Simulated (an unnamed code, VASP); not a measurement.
# Mo2N: VASP beside the unnamed code

Wanted: the spread between two codes on one cell, functional and k mesh. The cell is taken from a series of runs on this material, whose earlier steps may have relaxed, scaled, displaced or heated it; both programs get it as it stands.

Program: the unnamed code. Level of theory: plane waves, with VASP 6.6.1 beside it; PBE. Results are calculated unless marked as measured.

### Step 1. Set-up

The cell holds 3 atoms: 1 N and 2 Mo. Its edges and angles: a = 2.801 Å, b = 2.780 Å, c = 28.600 Å, α = 90.0°, β = 90.0°, γ = 120.2°. Vacuum lies along c.

As a file:

```xyz
3
Lattice="2.8011 0.0000 0.0000 -1.4006 2.4016 0.0000 0.0000 0.0000 28.6000" Properties=species:S:1:pos:R:3
N     0.0000    0.0000   10.0000
Mo    0.0000    1.6075   11.4047
Mo    1.4006    0.7941    8.5953
```

### Step 2. VASP: zone-centre phonons, PBE

Second derivatives magnify differences that forces hide, and they need a tight electronic threshold.

Lines of VASP's logs that name or quote its potential files are left out.

INCAR reads:

```
SYSTEM = Mo2N
PREC = Accurate
ENCUT = 600
EDIFF = 1E-08
NELM = 120
ISMEAR = 1
SIGMA = 0.2
LREAL = .FALSE.
ALGO = Normal
GGA = PE
NBANDS = 22
LASPH = .TRUE.
LORBIT = 11
LWAVE = .FALSE.
LCHARG = .FALSE.
ISIF = 2
IBRION = 8
GGA_COMPAT = .FALSE.
NELMDL = -8
KPAR = 2
```

POSCAR reads:

```
Mo2N
1.0
    2.8011454422      0.0000000000      0.0000000000
   -1.4005727211      2.4016044815      0.0000000000
    0.0000000000      0.0000000000     28.6000000000
N Mo
1 2
Direct
    0.0000000000      0.0000000000      0.3496503497
    0.3346709575      0.6693419150      0.3987647332
    0.6653290425      0.3306580850      0.3005359661
```

KPOINTS reads:

```
Automatic mesh
0
Gamma
18 18 1
0 0 0
```

Potentials, in the order of the species: N and Mo_sv (PBE family, release 64).

Run with:

```console
mpirun -np 2 vasp_std
```

Numbers of over 12 decimals in the logs are rounded to 6 here.

What it wrote:

```text
[banner, memory and clock lines left out]
running    2 mpi-ranks, on    1 nodes
 distrk:  each k-point on    1 cores,    2 groups
 distr:  one band on    1 cores,    1 groups

 POSCAR found type information on POSCAR N Mo
 POSCAR found :  2 types and       3 ions
 LDA part: xc-table for (Slater+PW92), standard interpolation
 POSCAR, INCAR and KPOINTS ok, starting setup
 FFT: planning ... GRIDC
 FFT: planning ... GRID_SOFT
 FFT: planning ... GRID
 WAVECAR not read
 entering main loop
       N       E                     dE             d eps       ncg     rms          rms(c)
DAV:   1     0.314132361261E+03    0.31413E+03   -0.19806E+04  5372   0.135E+03
DAV:   2    -0.124627006482E+02   -0.32660E+03   -0.31542E+03  5146   0.359E+02
DAV:   3    -0.311089776769E+02   -0.18646E+02   -0.17834E+02  5116   0.772E+01
DAV:   4    -0.317638762473E+02   -0.65490E+00   -0.63603E+00  5032   0.128E+01
DAV:   5    -0.317824091517E+02   -0.18533E-01   -0.18482E-01  5104   0.186E+00
DAV:   6    -0.317831565370E+02   -0.74739E-03   -0.74717E-03  5348   0.292E-01
DAV:   7    -0.317831642462E+02   -0.77092E-05   -0.77089E-05  5108   0.307E-02
DAV:   8    -0.317831644134E+02   -0.16725E-06   -0.16713E-06  5256   0.442E-03    0.291E+01
DAV:   9    -0.285553861248E+02    0.32278E+01   -0.21963E+01  4672   0.319E+01    0.830E+00
DAV:  10    -0.282009136199E+02    0.35447E+00   -0.39234E+00  4622   0.124E+01    0.665E+00
DAV:  11    -0.280380077203E+02    0.16291E+00   -0.84524E-01  4706   0.674E+00    0.542E-01
DAV:  12    -0.280356731530E+02    0.23346E-02   -0.36846E-02  4520   0.159E+00    0.245E-01
DAV:  13    -0.280348935092E+02    0.77964E-03   -0.26407E-03  5256   0.394E-01    0.811E-02
DAV:  14    -0.280346613028E+02    0.23221E-03   -0.46972E-04  4958   0.150E-01    0.452E-02
[...]
DAV:  22    -0.280348255668E+02   -0.13850E-04   -0.84472E-07  3570   0.254E-03    0.374E-04
DAV:  23    -0.280348303708E+02   -0.48039E-05   -0.14482E-07  3514   0.112E-03    0.203E-04
DAV:  24    -0.280348337686E+02   -0.33978E-05   -0.12050E-07  3440   0.599E-04    0.110E-04
DAV:  25    -0.280348347734E+02   -0.10048E-05   -0.36007E-08  3172   0.366E-04    0.634E-05
DAV:  26    -0.280348349583E+02   -0.18497E-06   -0.36156E-09  2814   0.158E-04    0.210E-05
DAV:  27    -0.280348350032E+02   -0.44909E-07   -0.53563E-10  2650   0.790E-05    0.554E-06
DAV:  28    -0.280348350155E+02   -0.12279E-07   -0.45273E-11  2506   0.452E-05    0.509E-06
DAV:  29    -0.280348350199E+02   -0.43738E-08    0.17292E-10  2290   0.269E-05
   1 F= -.28034835E+02 E0= -.28034528E+02  d E =-.921461E-03
 Linear response reoptimize wavefunctions to high precision
DAV:   1    -0.280348350208E+02   -0.88085E-09    0.23511E-10  2446   0.155E-05
DAV:   2    -0.280348350208E+02   -0.14552E-10    0.25364E-10  2128   0.577E-06
 Linear response DOF=           6
 Linear response progress:
  Degree of freedom:   1/  6
       N       E                     dE             d eps       ncg     rms          rms(c)
RMM:   1    -0.238204315028E+00   -0.23820E+00    0.36245E-02  8484   0.231E+00
RMM:   2    -0.224453849189E+00    0.13750E-01   -0.19253E-02  6338   0.585E-01    0.256E-01
RMM:   3    -0.225651570777E+00   -0.11977E-02   -0.31450E-03  6912   0.203E-01    0.136E-01
RMM:   4    -0.227213620149E+00   -0.15620E-02   -0.70023E-04  6610   0.129E-01    0.268E-02
RMM:   5    -0.227256717280E+00   -0.43097E-04   -0.59605E-05  7553   0.335E-02    0.625E-03
RMM:   6    -0.227214226690E+00    0.42491E-04   -0.51696E-06  7298   0.817E-03    0.196E-03
RMM:   7    -0.227211350704E+00    0.28760E-05   -0.53261E-07  7068   0.270E-03    0.470E-04
RMM:   8    -0.227217700232E+00   -0.63495E-05   -0.81138E-07  7773   0.967E-04    0.157E-04
RMM:   9    -0.227217574540E+00    0.12569E-06   -0.17059E-07  7608   0.239E-04    0.354E-05
RMM:  10    -0.227217381799E+00    0.19274E-06   -0.91696E-08  7856   0.720E-05    0.137E-05
RMM:  11    -0.227217325552E+00    0.56247E-07   -0.47503E-08  7266   0.280E-05    0.478E-06
RMM:  12    -0.227217320568E+00    0.49841E-08   -0.24233E-08  7288   0.104E-05    0.175E-06
 first order change of Fermi-energy   0.69867E-02
 force on displaced ion       1 direction 1 :  -3.608   0.000   0.000
 Linear response progress:
  Degree of freedom:   2/  6
       N       E                     dE             d eps       ncg     rms          rms(c)
[...]
RMM:   7    -0.227055467444E+00    0.38157E-04   -0.68289E-06  7349   0.113E-02    0.173E-03
RMM:   8    -0.227061367259E+00   -0.58998E-05   -0.99432E-07  6934   0.283E-03    0.621E-04
RMM:   9    -0.227061493300E+00   -0.12604E-06    0.35874E-07  7857   0.946E-04    0.204E-04
RMM:  10    -0.227062903561E+00   -0.14103E-05   -0.43017E-07  7283   0.288E-04    0.773E-05
RMM:  11    -0.227063359019E+00   -0.45546E-06   -0.18689E-07  7663   0.127E-04    0.150E-05
RMM:  12    -0.227063250678E+00    0.10834E-06   -0.93253E-08  7275   0.337E-05    0.870E-06
RMM:  13    -0.227063235116E+00    0.15561E-07   -0.36775E-08  7407   0.154E-05    0.260E-06
RMM:  14    -0.227063240219E+00   -0.51026E-08   -0.24557E-08  7057   0.588E-06    0.157E-06
 first order change of Fermi-energy  -0.18821E-01
 force on displaced ion       1 direction 2 :   0.000  -3.657  -0.052
 Linear response progress:
  Degree of freedom:   3/  6
[...]
RMM:   4    -0.529181618797E+00    0.16575E-02   -0.17541E-03 15403   0.230E-01    0.413E-02
RMM:   5    -0.528933501289E+00    0.24812E-03   -0.32273E-04 16653   0.793E-02    0.101E-02
RMM:   6    -0.529014287813E+00   -0.80787E-04   -0.32750E-04 14934   0.330E-02    0.153E-02
RMM:   7    -0.529072941561E+00   -0.58654E-04   -0.35857E-04 14325   0.200E-02    0.337E-03
RMM:   8    -0.529176449651E+00   -0.10351E-03   -0.24929E-04 13910   0.134E-02    0.156E-03
RMM:   9    -0.529182070756E+00   -0.56211E-05   -0.14290E-04 15461   0.618E-03    0.282E-04
RMM:  10    -0.529177558677E+00    0.45121E-05   -0.95494E-05 15257   0.340E-03    0.151E-04
RMM:  11    -0.529177378780E+00    0.17990E-06   -0.62430E-05 16265   0.200E-03    0.156E-04
RMM:  12    -0.529179957666E+00   -0.25789E-05   -0.41996E-05 14877   0.141E-03    0.607E-05
RMM:  13    -0.529181042434E+00   -0.10848E-05   -0.25652E-05 15873   0.891E-04    0.421E-05
RMM:  14    -0.529181955210E+00   -0.91278E-06   -0.17051E-05 15778   0.586E-04    0.250E-05
[...]
RMM:  18    -0.529182906411E+00   -0.27185E-07   -0.31639E-06 17370   0.118E-04    0.276E-06
RMM:  19    -0.529182979762E+00   -0.73351E-07   -0.21249E-06 15623   0.815E-05    0.163E-06
RMM:  20    -0.529183089646E+00   -0.10988E-06   -0.14370E-06 15193   0.614E-05    0.293E-06
RMM:  21    -0.529182987326E+00    0.10232E-06   -0.97473E-07 13253   0.440E-05    0.447E-06
RMM:  22    -0.529182991699E+00   -0.43736E-08   -0.68974E-07 11341   0.272E-05    0.541E-06
RMM:  23    -0.529183002760E+00   -0.11061E-07   -0.49230E-07  8834   0.193E-05    0.609E-06
RMM:  24    -0.529183027563E+00   -0.24803E-07   -0.32950E-07 12623   0.152E-05    0.545E-06
RMM:  25    -0.529183029727E+00   -0.21643E-08   -0.22817E-07  8433   0.102E-05    0.574E-06
 first order change of Fermi-energy  -0.40638E-02
 force on displaced ion       2 direction 1 :  -3.526   0.033   0.010
 Linear response progress:
  Degree of freedom:   5/  6
       N       E                     dE             d eps       ncg     rms          rms(c)
RMM:   1    -0.730121575545E+00   -0.73012E+00    0.37292E+00  4203   0.206E+01
RMM:   2    -0.530666789497E+00    0.19945E+00   -0.29964E-01  5852   0.380E+00    0.202E-01
RMM:   3    -0.528656981676E+00    0.20098E-02   -0.12096E-02  7845   0.628E-01    0.110E-01
RMM:   4    -0.527002748585E+00    0.16542E-02   -0.20319E-03  8488   0.235E-01    0.429E-02
RMM:   5    -0.526750958020E+00    0.25179E-03   -0.30458E-04  9107   0.776E-02    0.755E-03
RMM:   6    -0.526864772221E+00   -0.11381E-03   -0.75847E-05  8185   0.281E-02    0.887E-03
RMM:   7    -0.526886848921E+00   -0.22077E-04   -0.35157E-05  8045   0.145E-02    0.393E-03
RMM:   8    -0.526926162793E+00   -0.39314E-04   -0.18313E-05  7798   0.834E-03    0.241E-03
RMM:   9    -0.527002704228E+00   -0.76541E-04   -0.11885E-05  7407   0.708E-03    0.104E-03
RMM:  10    -0.526984206751E+00    0.18497E-04   -0.56264E-06  7519   0.359E-03    0.175E-04
RMM:  11    -0.526985696687E+00   -0.14899E-05   -0.41682E-06  8811   0.163E-03    0.132E-04
RMM:  12    -0.526985753077E+00   -0.56390E-07   -0.31205E-06  8344   0.948E-04    0.879E-05
RMM:  13    -0.526987023342E+00   -0.12703E-05   -0.13952E-06  8080   0.664E-04    0.354E-05
RMM:  14    -0.526987545025E+00   -0.52168E-06   -0.10652E-06  9181   0.407E-04    0.246E-05
RMM:  15    -0.526988026051E+00   -0.48103E-06   -0.47488E-07  8253   0.276E-04    0.127E-05
RMM:  16    -0.526988359270E+00   -0.33322E-06   -0.28552E-07  8508   0.194E-04    0.514E-06
RMM:  17    -0.526988363538E+00   -0.42677E-08   -0.14289E-07  9485   0.124E-04    0.630E-06
RMM:  18    -0.526988503667E+00   -0.14013E-06   -0.10125E-07  8094   0.900E-05    0.338E-06
RMM:  19    -0.526988561122E+00   -0.57455E-07   -0.73873E-08  8974   0.615E-05    0.195E-06
RMM:  20    -0.526988534201E+00    0.26920E-07   -0.27186E-08  8136   0.410E-05    0.249E-06
RMM:  21    -0.526988626986E+00   -0.92784E-07   -0.27390E-08  8384   0.346E-05    0.224E-06
RMM:  22    -0.526988572327E+00    0.54659E-07   -0.32578E-09  6856   0.234E-05    0.260E-06
RMM:  23    -0.526988579688E+00   -0.73610E-08   -0.84143E-09  4856   0.144E-05    0.258E-06
 first order change of Fermi-energy  -0.11862E-01
 force on displaced ion       2 direction 2 :  -0.000  -3.683  -0.125
 Linear response progress:
  Degree of freedom:   6/  6
       N       E                     dE             d eps       ncg     rms          rms(c)
RMM:   1    -0.103463394601E+01   -0.10346E+01    0.35561E+00  4283   0.205E+01
RMM:   2    -0.829005569192E+00    0.20563E+00   -0.32595E-01  5936   0.373E+00    0.556E-01
RMM:   3    -0.830153184149E+00   -0.11476E-02   -0.86397E-03  7511   0.530E-01    0.357E-01
RMM:   4    -0.841915364624E+00   -0.11762E-01   -0.12045E-02  7463   0.468E-01    0.642E-01
RMM:   5    -0.829270630771E+00    0.12645E-01   -0.44346E-03  6513   0.325E-01    0.266E-02
RMM:   6    -0.829261440934E+00    0.91898E-05   -0.40104E-04  7903   0.808E-02    0.963E-03
RMM:   7    -0.829276095420E+00   -0.14654E-04   -0.38385E-05  7985   0.265E-02    0.593E-03
RMM:   8    -0.829293546608E+00   -0.17451E-04   -0.59336E-06  8251   0.117E-02    0.270E-03
RMM:   9    -0.829298111679E+00   -0.45651E-05    0.41059E-06  8677   0.594E-03    0.102E-03
RMM:  10    -0.829295649017E+00    0.24627E-05   -0.10888E-06  7978   0.286E-03    0.252E-04
RMM:  11    -0.829294123573E+00    0.15254E-05   -0.16189E-06  8159   0.157E-03    0.135E-04
RMM:  12    -0.829294653786E+00   -0.53021E-06   -0.27301E-07  7857   0.103E-03    0.865E-05
RMM:  13    -0.829295107233E+00   -0.45345E-06   -0.56236E-07  8388   0.665E-04    0.452E-05
RMM:  14    -0.829295347392E+00   -0.24016E-06   -0.10711E-07  7687   0.437E-04    0.287E-05
RMM:  15    -0.829295744316E+00   -0.39692E-06   -0.19632E-07  8297   0.312E-04    0.128E-05
RMM:  16    -0.829295824710E+00   -0.80394E-07   -0.12213E-07  8225   0.194E-04    0.113E-05
RMM:  17    -0.829295968019E+00   -0.14331E-06   -0.65298E-08  8262   0.144E-04    0.684E-06
RMM:  18    -0.829296060962E+00   -0.92943E-07    0.51271E-09  7948   0.104E-04    0.483E-06
RMM:  19    -0.829296121965E+00   -0.61003E-07    0.28059E-08  7775   0.848E-05    0.310E-06
RMM:  20    -0.829296183533E+00   -0.61568E-07    0.43786E-09  8061   0.547E-05    0.137E-06
RMM:  21    -0.829296193255E+00   -0.97222E-08    0.82204E-09  7850   0.292E-05    0.172E-06
 first order change of Fermi-energy  -0.35166E+00
 force on displaced ion       2 direction 3 :  -0.000  -0.092 -10.359
 Linear response finished
```

Parts of OUTCAR (step 2):

```text
ion  position               nearest neighbor table
   1  0.000  0.000  0.350-   2 2.13   3 2.13   2 2.14   2 2.14   3 2.14   3 2.14
   2  0.335  0.669  0.399-   1 2.13   1 2.14   1 2.14   3 3.23   3 3.24   3 3.24
   3  0.665  0.331  0.301-   1 2.13   1 2.14   1 2.14   2 3.23   2 3.24   2 3.24

  LATTYP: Found a base centered orthorhombic cell.
 ALAT       =     2.8011454422
 B/A-ratio  =     1.7147302995
 C/A-ratio  =    10.2101088966

 Subroutine GETGRP returns: Found  4 space group operations
 (whereof  2 operations were pure point group operations)

The static configuration has the point symmetry C_1h.
 The point group associated with its full space group is C_2h.

 Found     91 irreducible k-points:

   k-points           NKPTS =     91   k-points in BZ     NKDIM =     91   number of bands    NBANDS=     22

   dimension x,y,z NGX =    24 NGY =   24 NGZ =  240
   dimension x,y,z NGXF=    48 NGYF=   48 NGZF=  480

   ENCUT  =  600.0 eV  44.10 Ry    6.64 a.u.   5.59  5.55 57.12*2*pi/ulx,y,z

   NELECT =      33.0000    total number of electrons

 k-points in reciprocal lattice and weights: Automatic mesh
   0.00000000  0.00000000  0.00000000       0.003
   0.05555556  0.00000000  0.00000000       0.012
   0.11111111  0.00000000  0.00000000       0.012
   0.16666667  0.00000000  0.00000000       0.012
   0.22222222  0.00000000  0.00000000       0.012
   0.27777778  0.00000000  0.00000000       0.012
   0.33333333  0.00000000  0.00000000       0.012
   0.38888889  0.00000000  0.00000000       0.012
   0.44444444  0.00000000  0.00000000       0.012
[...]
0.11111111  0.44444444  0.00000000       0.006
   0.00000000  0.50000000  0.00000000       0.003

 average (electrostatic) potential at core
       1 -72.1766       2 -83.8398       3 -83.8398

  Total        0.2089072      0.6863189      0.0592407      0.0000000      0.0004906      0.0000000
  in kB        1.7396458      5.7152251      0.4933184      0.0000000      0.0040851      0.0000000
  external PRESSURE =       2.6493964 kB  Pullay stress =       0.0000000 kB

  energy-cutoff  :      600.00
  volume of cell :      192.40
      direct lattice vectors                 reciprocal lattice vectors
     2.801145442  0.000000000  0.000000000     0.356996815  0.208194148  0.000000000
    -1.400572721  2.401604482  0.000000000     0.000000000  0.416388297  0.000000000
     0.000000000  0.000000000 28.600000000     0.000000000  0.000000000  0.034965035

 POSITION                                       TOTAL-FORCE (eV/Angst)
 -----------------------------------------------------------------------------------
      0.00000      0.00000     10.00000         0.000000      0.000000     -0.000000
      0.00000      1.60749     11.40467        -0.000000      0.000196      0.043433
      1.40057      0.79411      8.59533         0.000000     -0.000196     -0.043433
 -----------------------------------------------------------------------------------
    total drift:                               -0.000000     -0.000000      0.000025

 Eigenvectors and eigenvalues of the dynamical matrix
 ----------------------------------------------------

   1 f  =   17.582352 THz   110.473175 2PiTHz  586.484131 cm-1    72.714732 meV
             X         Y         Z           dx          dy          dz
      0.000000  0.000000 10.000000    -0.000000    0.003872    0.965430
      0.000000  1.607495 11.404671    -0.000000   -0.000973   -0.184294
      1.400573  0.794110  8.595329     0.000000   -0.000973   -0.184294

   2 f  =    8.272572 THz    51.978102 2PiTHz  275.943296 cm-1    34.212593 meV
             X         Y         Z           dx          dy          dz
      0.000000  0.000000 10.000000    -0.000000   -0.965842    0.003727
      0.000000  1.607495 11.404671     0.000000    0.183210   -0.001350
      1.400573  0.794110  8.595329     0.000000    0.183210   -0.001350

   3 f  =    8.220582 THz    51.651441 2PiTHz  274.209107 cm-1    33.997581 meV
             X         Y         Z           dx          dy          dz
      0.000000  0.000000 10.000000     0.965368   -0.000000    0.000000
      0.000000  1.607495 11.404671    -0.184479    0.000000    0.000000
      1.400573  0.794110  8.595329    -0.184479    0.000000    0.000000

   4 f  =    5.638203 THz    35.425872 2PiTHz  188.070194 cm-1    23.317722 meV
             X         Y         Z           dx          dy          dz
      0.000000  0.000000 10.000000    -0.000000    0.000000   -0.000000
      0.000000  1.607495 11.404671     0.000000    0.019107    0.706849
      1.400573  0.794110  8.595329    -0.000000   -0.019107   -0.706849

   5 f  =    3.762464 THz    23.640256 2PiTHz  125.502276 cm-1    15.560292 meV
             X         Y         Z           dx          dy          dz
      0.000000  0.000000 10.000000     0.000000   -0.000000   -0.000000
      0.000000  1.607495 11.404671    -0.000000   -0.706849    0.019107
      1.400573  0.794110  8.595329     0.000000    0.706849   -0.019107

   6 f  =    3.655643 THz    22.969081 2PiTHz  121.939115 cm-1    15.118517 meV
             X         Y         Z           dx          dy          dz
      0.000000  0.000000 10.000000     0.000000    0.000000   -0.000000
      0.000000  1.607495 11.404671    -0.707107    0.000000   -0.000000
      1.400573  0.794110  8.595329     0.707107   -0.000000    0.000000

   7 f/i=    0.000972 THz     0.006106 2PiTHz    0.032417 cm-1     0.004019 meV
             X         Y         Z           dx          dy          dz
      0.000000  0.000000 10.000000     0.260892   -0.000000   -0.000000
      0.000000  1.607495 11.404671     0.682618   -0.000000   -0.000000
      1.400573  0.794110  8.595329     0.682618   -0.000000   -0.000000

   8 f/i=    0.004728 THz     0.029709 2PiTHz    0.157718 cm-1     0.019555 meV
             X         Y         Z           dx          dy          dz
      0.000000  0.000000 10.000000     0.000000   -0.099493    0.240860
      0.000000  1.607495 11.404671     0.000000   -0.260049    0.631204
      1.400573  0.794110  8.595329     0.000000   -0.260049    0.631204

   9 f/i=    0.016574 THz     0.104135 2PiTHz    0.552838 cm-1     0.068543 meV
             X         Y         Z           dx          dy          dz
      0.000000  0.000000 10.000000     0.000000    0.239240    0.099589
      0.000000  1.607495 11.404671     0.000000    0.631512    0.260029
      1.400573  0.794110  8.595329     0.000000    0.631512    0.260029

 ELASTIC MODULI CONTR FROM IONIC RELAXATION (kBar)
 Direction    XX          YY          ZZ          XY          YZ          ZX
 --------------------------------------------------------------------------------
 XX        -462.8208   -339.9599   -417.6424      0.0000     47.0623     -0.0000
 YY        -339.9599   -347.5696   -362.9999      0.0000    -50.6666     -0.0000
 ZZ        -417.6424   -362.9999   -409.1796      0.0000     -6.5058     -0.0000
 XY           0.0000      0.0000      0.0000    -23.2474      0.0000     54.0965
 YZ          47.0623    -50.6666     -6.5058      0.0000    -79.0289     -0.0000
 ZX          -0.0000     -0.0000     -0.0000     54.0965     -0.0000   -125.8821
 --------------------------------------------------------------------------------
```

[end of part 1 of 2]

[Lines on the potential files, build, host, timing and source positions are cut from VASP's logs without a mark.]

[Logs are printed without paths, hosts, clocks, repeated set-up lines and the standing remarks that a program may print on its own settings, such as how far it seeks lower states.]

[Hosts, paths, dates, database ids (printed as entryN), source tags and the programs' standing remarks are cut or masked in the printed files.]

[VASP runs that did not converge can be left out without a line of their own.]
